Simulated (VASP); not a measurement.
Level of theory: r2SCAN meta-GGA, VASP's PBE PAW potentials (set 64) (plane waves; VASP 6.6.1).

VASP input:

### KPOINTS
```
K-points
0
Gamma
 4 4 5
0 0 0
```

INCAR:
```
SYSTEM = NaNbO3
PREC = Accurate; ENCUT = 520; LREAL = .False.
LASPH = .True.
EDIFF = 1E-6; NELM = 100; ALGO = Normal
LMAXMIX = 4; LMIXTAU = .True.
ISMEAR = 0; SIGMA = 0.05
METAGGA = R2SCAN
IBRION = 2; NSW = 60; ISIF = 3
EDIFFG = -0.02
LWAVE = .False.; LCHARG = .False.
```

### POSCAR
```
NaNbO3
1.0
  5.4837801516   0.0000000000   0.0000000000
  0.0000000000   5.4837801516   0.0000000000
  0.0000000000   0.0000000000   3.9528592219
Na Nb O
2 2 6
Direct
  0.0000000000   0.5000000000   0.5000000000
  0.5000000000   0.0000000000   0.5000000000
  0.5000000000   0.5000000000   0.0000000000
  0.0000000000   0.0000000000   0.0000000000
  0.8003608899   0.6996391101   0.0000000000
  0.1996391101   0.3003608899   1.0000000000
  0.3003608899   0.8003608899   0.0000000000
  0.6996391101   0.1996391101   0.0000000000
  0.0000000000   0.0000000000   0.5000000000
  0.5000000000   0.5000000000   0.5000000000
```

POTCAR, in this order: Na_pv Nb_sv O (PBE.64 set). Program: vasp_std.

The run wrote:

File OUTCAR:
```
 ion  position               nearest neighbor table
   1  0.000  0.500  0.500-
   2  0.500  0.000  0.500-
   3  0.500  0.500  0.000-  10 1.98  10 1.98   7 1.98   8 1.98   5 1.98   6 1.98
   4  0.000  0.000  0.000-   9 1.98   9 1.98   7 1.98   8 1.98   5 1.98   6 1.98
   5  0.800  0.700  0.000-   3 1.98   4 1.98
   6  0.200  0.300  0.000-   3 1.98   4 1.98
   7  0.300  0.800  0.000-   3 1.98   4 1.98
   8  0.700  0.200  0.000-   3 1.98   4 1.98
   9  0.000  0.000  0.500-   4 1.98   4 1.98
  10  0.500  0.500  0.500-   3 1.98   3 1.98
  LATTYP: Found a simple tetragonal cell.
 ALAT       =     5.4837801516
 C/A-ratio  =     0.7208274425
 Subroutine PRICEL returns:
 Original cell was already a primitive cell.
 Subroutine GETGRP returns: Found 16 space group operations
The static configuration has the point symmetry C_4h.
 The point group associated with its full space group is D_4h.
The dynamic configuration has the point symmetry C_4h.
 Subroutine INISYM returns: Found 16 space group operations
 Subroutine IBZKPT returns following result:
 Found     18 irreducible k-points:

 Following reciprocal coordinates:
            Coordinates               Weight
  0.000000  0.000000  0.000000      1.000000
  0.250000  0.000000  0.000000      4.000000
  0.500000  0.000000  0.000000      2.000000
  0.250000  0.250000  0.000000      4.000000
  0.500000  0.250000  0.000000      4.000000
  0.500000  0.500000  0.000000      1.000000
  0.000000  0.000000  0.200000      2.000000
  0.250000  0.000000  0.200000      8.000000
  0.500000  0.000000  0.200000      4.000000
  0.250000  0.250000  0.200000      8.000000
  0.500000  0.250000  0.200000      8.000000
  0.500000  0.500000  0.200000      2.000000
  0.000000  0.000000  0.400000      2.000000
  0.250000  0.000000  0.400000      8.000000
...
```

File OSZICAR:
```
...
DAV:   6    -0.120220939307E+03   -0.20018E-03   -0.12128E-04  2680   0.583E-02    0.317E-02
DAV:   7    -0.120220967303E+03   -0.27997E-04   -0.22346E-05  2027   0.318E-02    0.958E-03
DAV:   8    -0.120221018375E+03   -0.51072E-04   -0.42965E-05  1815   0.441E-02    0.342E-03
DAV:   9    -0.120221021450E+03   -0.30746E-05   -0.50381E-06  1612   0.159E-02    0.309E-03
DAV:  10    -0.120221021236E+03    0.21382E-06   -0.22897E-07  1015   0.366E-03
   2 F= -.12022102E+03 E0= -.12022102E+03  d E =-.811762E-03
       N       E                     dE             d eps       ncg     rms          rms(c)
DAV:   1    -0.120221076506E+03   -0.55056E-04   -0.48238E-03  1743   0.510E-01    0.507E-02
DAV:   2    -0.120221049368E+03    0.27139E-04   -0.19839E-04  2253   0.104E-01    0.272E-02
DAV:   3    -0.120221037554E+03    0.11814E-04   -0.59897E-05  2566   0.519E-02    0.641E-03
DAV:   4    -0.120221039745E+03   -0.21911E-05   -0.11326E-05  1858   0.201E-02    0.482E-03
DAV:   5    -0.120221041125E+03   -0.13795E-05   -0.51019E-06  1697   0.138E-02    0.391E-03
DAV:   6    -0.120221042577E+03   -0.14526E-05   -0.75175E-07   957   0.516E-03    0.264E-03
DAV:   7    -0.120221043332E+03   -0.75424E-06   -0.59531E-07   915   0.594E-03
   3 F= -.12022104E+03 E0= -.12022104E+03  d E =-.833858E-03
       N       E                     dE             d eps       ncg     rms          rms(c)
DAV:   1    -0.120221978219E+03   -0.93564E-03   -0.34872E-01  1638   0.311E+00    0.152E-01
DAV:   2    -0.120222038034E+03   -0.59815E-04   -0.80676E-03  2068   0.588E-01    0.871E-02
DAV:   3    -0.120221834037E+03    0.20400E-03   -0.44973E-04  2268   0.158E-01    0.371E-02
DAV:   4    -0.120221804536E+03    0.29501E-04   -0.26869E-04  2110   0.107E-01    0.117E-02
DAV:   5    -0.120221813905E+03   -0.93691E-05   -0.16171E-04  1836   0.900E-02    0.800E-03
DAV:   6    -0.120221846076E+03   -0.32171E-04   -0.77585E-05  1660   0.574E-02    0.498E-03
DAV:   7    -0.120221862849E+03   -0.16773E-04   -0.16027E-05  1695   0.252E-02    0.188E-03
DAV:   8    -0.120221865480E+03   -0.26308E-05   -0.27152E-06  1692   0.883E-03    0.162E-03
DAV:   9    -0.120221865404E+03    0.76114E-07   -0.57727E-07   945   0.607E-03
   4 F= -.12022187E+03 E0= -.12022187E+03  d E =-.822072E-03
       N       E                     dE             d eps       ncg     rms          rms(c)
DAV:   1    -0.120225396178E+03   -0.35307E-02   -0.31375E+00  1638   0.932E+00    0.460E-01
DAV:   2    -0.120225321824E+03    0.74354E-04   -0.73660E-02  2050   0.177E+00    0.260E-01
DAV:   3    -0.120223428340E+03    0.18935E-02   -0.39520E-03  2316   0.476E-01    0.113E-01
DAV:   4    -0.120223112865E+03    0.31547E-03   -0.23595E-03  2070   0.316E-01    0.341E-02
DAV:   5    -0.120223177481E+03   -0.64616E-04   -0.13924E-03  1856   0.264E-01    0.230E-02
DAV:   6    -0.120223395430E+03   -0.21795E-03   -0.75335E-04  1670   0.180E-01    0.153E-02
DAV:   7    -0.120223585133E+03   -0.18970E-03   -0.16818E-04  1797   0.824E-02    0.565E-03
DAV:   8    -0.120223603972E+03   -0.18839E-04   -0.28837E-05  2824   0.248E-02    0.742E-03
DAV:   9    -0.120223600757E+03    0.32151E-05   -0.16288E-06  1279   0.901E-03    0.116E-02
DAV:  10    -0.120223603863E+03   -0.31061E-05   -0.24314E-06  1342   0.117E-02    0.835E-04
DAV:  11    -0.120223604561E+03   -0.69831E-06   -0.52814E-07   945   0.645E-03
   5 F= -.12022360E+03 E0= -.12022360E+03  d E =-.256123E-02
       N       E                     dE             d eps       ncg     rms          rms(c)
DAV:   1    -0.120233035882E+03   -0.94320E-02   -0.12550E+01  1638   0.186E+01    0.937E-01
DAV:   2    -0.120230476237E+03    0.25596E-02   -0.30308E-01  2050   0.358E+00    0.519E-01
DAV:   3    -0.120222998189E+03    0.74780E-02   -0.15171E-02  2359   0.948E-01    0.231E-01
DAV:   4    -0.120221836342E+03    0.11618E-02   -0.87980E-03  2101   0.603E-01    0.685E-02
DAV:   5    -0.120222039505E+03   -0.20316E-03   -0.47478E-03  1857   0.488E-01    0.465E-02
DAV:   6    -0.120222610157E+03   -0.57065E-03   -0.27575E-03  1670   0.345E-01    0.307E-02
DAV:   7    -0.120223324982E+03   -0.71483E-03   -0.71815E-04  1742   0.175E-01    0.960E-03
DAV:   8    -0.120223429143E+03   -0.10416E-03   -0.13795E-04  2976   0.563E-02    0.151E-02
DAV:   9    -0.120223405591E+03    0.23552E-04   -0.13878E-05  1895   0.250E-02    0.266E-02
DAV:  10    -0.120223428681E+03   -0.23090E-04   -0.15171E-05  1710   0.283E-02    0.222E-03
DAV:  11    -0.120223430524E+03   -0.18433E-05   -0.19214E-06  1168   0.114E-02    0.245E-03
DAV:  12    -0.120223430565E+03   -0.40340E-07   -0.31637E-07   930   0.535E-03
   6 F= -.12022343E+03 E0= -.12022343E+03  d E =-.238723E-02
       N       E                     dE             d eps       ncg     rms          rms(c)
DAV:   1    -0.120224965299E+03   -0.15348E-02   -0.46322E+00  1646   0.113E+01    0.546E-01
DAV:   2    -0.120227030076E+03   -0.20648E-02   -0.10609E-01  2065   0.214E+00    0.322E-01
DAV:   3    -0.120223861653E+03    0.31684E-02   -0.66598E-03  2300   0.584E-01    0.134E-01
DAV:   4    -0.120223449234E+03    0.41242E-03   -0.35289E-03  2043   0.404E-01    0.433E-02
DAV:   5    -0.120223409146E+03    0.40088E-04   -0.23340E-03  1884   0.345E-01    0.291E-02
DAV:   6    -0.120223983569E+03   -0.57442E-03   -0.92787E-04  1644   0.199E-01    0.185E-02
DAV:   7    -0.120224096757E+03   -0.11319E-03   -0.18221E-04  1848   0.847E-02    0.777E-03
DAV:   8    -0.120224134442E+03   -0.37685E-04   -0.47224E-05  2399   0.365E-02    0.665E-03
DAV:   9    -0.120224126072E+03    0.83702E-05   -0.90260E-06  1741   0.209E-02    0.210E-03
DAV:  10    -0.120224133657E+03   -0.75851E-05   -0.57145E-06  1547   0.173E-02    0.170E-03
DAV:  11    -0.120224134577E+03   -0.92049E-06   -0.58219E-07   992   0.583E-03
   7 F= -.12022413E+03 E0= -.12022413E+03  d E =-.309125E-02
       N       E                     dE             d eps       ncg     rms          rms(c)
DAV:   1    -0.120224159705E+03   -0.26048E-04   -0.12748E+00  1625   0.622E+00    0.320E-01
DAV:   2    -0.120224459431E+03   -0.29973E-03   -0.30724E-02  2038   0.119E+00    0.214E-01
DAV:   3    -0.120223619030E+03    0.84040E-03   -0.20123E-03  2486   0.329E-01    0.828E-02
DAV:   4    -0.120223425799E+03    0.19323E-03   -0.10522E-03  2194   0.226E-01    0.259E-02
DAV:   5    -0.120223609066E+03   -0.18327E-03   -0.52119E-04  2160   0.159E-01    0.202E-02
DAV:   6    -0.120223697300E+03   -0.88234E-04   -0.13868E-04  1994   0.772E-02    0.150E-02
DAV:   7    -0.120223620185E+03    0.77115E-04   -0.95763E-05  1772   0.674E-02    0.462E-03
DAV:   8    -0.120223712083E+03   -0.91897E-04   -0.69672E-05  1725   0.565E-02    0.245E-03
DAV:   9    -0.120223715583E+03   -0.35009E-05   -0.83160E-06  2320   0.148E-02    0.345E-03
DAV:  10    -0.120223715401E+03    0.18246E-06   -0.20878E-07  1037   0.312E-03
   8 F= -.12022372E+03 E0= -.12022372E+03  d E =0.419176E-03
       N       E                     dE             d eps       ncg     rms          rms(c)
DAV:   1    -0.120224545028E+03   -0.82944E-03   -0.55149E-01  1630   0.408E+00    0.215E-01
DAV:   2    -0.120224615875E+03   -0.70848E-04   -0.13505E-02  2018   0.785E-01    0.141E-01
DAV:   3    -0.120224247239E+03    0.36864E-03   -0.82584E-04  2502   0.215E-01    0.561E-02
DAV:   4    -0.120224168377E+03    0.78863E-04   -0.44705E-04  2176   0.145E-01    0.164E-02
DAV:   5    -0.120224233390E+03   -0.65013E-04   -0.22162E-04  2126   0.103E-01    0.133E-02
DAV:   6    -0.120224273870E+03   -0.40480E-04   -0.64813E-05  1848   0.531E-02    0.982E-03
DAV:   7    -0.120224234169E+03    0.39701E-04   -0.49105E-05  1726   0.482E-02    0.352E-03
DAV:   8    -0.120224283385E+03   -0.49216E-04   -0.31925E-05  1700   0.383E-02    0.147E-03
DAV:   9    -0.120224284605E+03   -0.12198E-05   -0.29872E-06  1750   0.916E-03    0.195E-03
DAV:  10    -0.120224284616E+03   -0.11291E-07   -0.22904E-07   990   0.332E-03
   9 F= -.12022428E+03 E0= -.12022428E+03  d E =-.150039E-03
```

**OUTCAR**
```
------------------------ aborting loop because EDIFF is reached ----------------------------------------
  FORCE on cell =-STRESS in cart. coord.  units (eV):
  Direction    XX          YY          ZZ          XY          YZ          ZX
  --------------------------------------------------------------------------------------
  Total       -0.0124882     -0.0124882     -0.0629161      0.0000000      0.0000000     -0.0000000
  in kB       -0.1686881     -0.1686881     -0.8498545      0.0000000      0.0000000     -0.0000000
  external PRESSURE =      -0.3957436 kB  Pullay stress =       0.0000000 kB
  volume of cell :      118.61
      direct lattice vectors                 reciprocal lattice vectors
     5.473075283  0.000000000  0.000000000     0.182712634  0.000000000  0.000000000
     0.000000000  5.473075283  0.000000000     0.000000000  0.182712634  0.000000000
    -0.000000000  0.000000000  3.959721540    -0.000000000  0.000000000  0.252543011
 POSITION                                       TOTAL-FORCE (eV/Angst)
 -----------------------------------------------------------------------------------
      0.00000      2.73654      1.97986        -0.000000      0.000000     -0.000000
      2.73654      0.00000      1.97986         0.000000      0.000000     -0.000000
      2.73654      2.73654      0.00000         0.000000      0.000000     -0.000000
      0.00000      0.00000      0.00000         0.000000      0.000000     -0.000000
      4.40114      3.80847      0.00000         0.000168     -0.000168      0.000000
      1.07194      1.66460      3.95972        -0.000168      0.000168     -0.000000
      1.66460      4.40114      0.00000         0.000168      0.000168      0.000000
      3.80847      1.07194      3.95972        -0.000168     -0.000168     -0.000000
      0.00000      0.00000      1.97986        -0.000000      0.000000     -0.000000
      2.73654      2.73654      1.97986        -0.000000      0.000000     -0.000000
 -----------------------------------------------------------------------------------
    total drift:                                0.000000     -0.000000     -0.000000
  FREE ENERGIE OF THE ION-ELECTRON SYSTEM (eV)
  ---------------------------------------------------
  free  energy   TOTEN  =      -120.2242846159 eV

  energy  without entropy=     -120.2242846159  energy(sigma->0) =     -120.22428462

 reached required accuracy - stopping structural energy minimisation
```
(Selected blocks of OUTCAR.)

The structure comes from a computed database's NaNbO3 entry (P4/mbm); how it stands against other phases isn't given here. This run relaxes it. Symmetry was kept, so distortions that lower it aren't found. The start is the result of an earlier pass.
